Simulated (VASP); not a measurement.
Level: HSE06 screened hybrid, VASP's PBE PAW potentials (set 64) (plane waves; VASP 6.6.1).

VASP ran on this input.

### INCAR
```
SYSTEM=CdF2
PREC=Accurate; ENCUT=400; LREAL=.FALSE.
LASPH=.TRUE.; ISYM=3
EDIFF=1E-6; NELM=100; ALGO=Normal
LMAXMIX=4
ISMEAR=0; SIGMA=0.01
GGA=PE; LHFCALC=.TRUE.; AEXX=0.25
HFSCREEN=0.2; PRECFOCK=Fast
ISIF=2
LWAVE=.FALSE.; LCHARG=.FALSE.
```

File POSCAR:
```
CdF2
5.2800560
  0.0000000000   0.5000000000   0.5000000000
  0.5000000000   0.0000000000   0.5000000000
  0.5000000000   0.5000000000   0.0000000000
Cd F
1 2
Direct
  0.0000000000   0.0000000000   0.0000000000
  0.2500000000   0.2500000000   0.2500000000
  0.7500000000   0.7500000000   0.7500000000
```

**KPOINTS**
```
K-points
0
G
 2 2 2
0 0 0
```

POTCAR, in this order: Cd F (PBE.64 set). Program: vasp_std.

Question: What will the output report for the number of irreducible k-points (NKPTS), largest plane-wave count, number of space-group operations, FFT grid (NGX, NGY, NGZ)?

Answer: 
| Item | Value |
|---|---|
| number of irreducible k-points (NKPTS) | 3 |
| largest plane-wave count | 692 |
| number of space-group operations | 48 |
| FFT grid (NGX, NGY, NGZ) | 24 × 24 × 24 |

The structure comes from a computed database's CdF2 entry; how it stands against other phases isn't given here. The cell was not relaxed at this level. The k-mesh is coarse (spacing up to 1.03 per Å, 2π included), so energies and gaps from this run may not be converged in it. The counts in the table follow from the input and carry no such error. The run is one of a series of settings (KPOINTS 2×2×2 Γ-centred mesh against the base run), some of them coarse on purpose.
